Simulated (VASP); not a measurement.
The cell holds one HfS₂ (1T layered) monolayer, with vacuum along c. Ionisation potential and electron affinity count from the cell's own band edges, surface states included. HSE06 is taken at the same geometry.

```
CELL_PARAMETERS angstrom
      3.63876     0.00000     0.00000
     -1.81938     3.15126     0.00000
      0.00000     0.00000    21.53347
ATOMIC_POSITIONS crystal
  S  0.66667 0.33333 0.43284
  S  0.33333 0.66667 0.56716
  Hf 0.00000 0.00000 0.50000
```

Level of theory: PBE GGA, VASP's PBE PAW potentials (set 64) (plane waves; VASP). Settings: 400 eV cut-off, 12×12×1 Γ-centred mesh, Gaussian smearing of 0.050 eV, potentials S Hf_pv.

Unless said otherwise, spin-orbit coupling is left out, though it shifts the bands of the heavy elements here.

Problem. Predict its energy to cut it from the bulk, per area, ionisation potential, electron affinity, ionisation potential (HSE06), electron affinity (HSE06), band gap (on the k-mesh), HSE06 gap on the mesh.

Solution. 
| Property | Value |
|---|---|
| energy to cut it from the bulk, per area | 0.6 meV/Å² |
| ionisation potential | 6.39 eV |
| electron affinity | 5.09 eV |
| ionisation potential (HSE06) | 7.01 eV |
| electron affinity (HSE06) | 4.86 eV |
| band gap (on the k-mesh) | 1.30 eV |
| HSE06 gap on the mesh | 2.15 eV |

The cell is a sheet with vacuum, built from HfS2 (1T layered). Plain PBE lacks the dispersion forces that hold the layers together, so its energy to cut the sheet from the bulk is far too low.
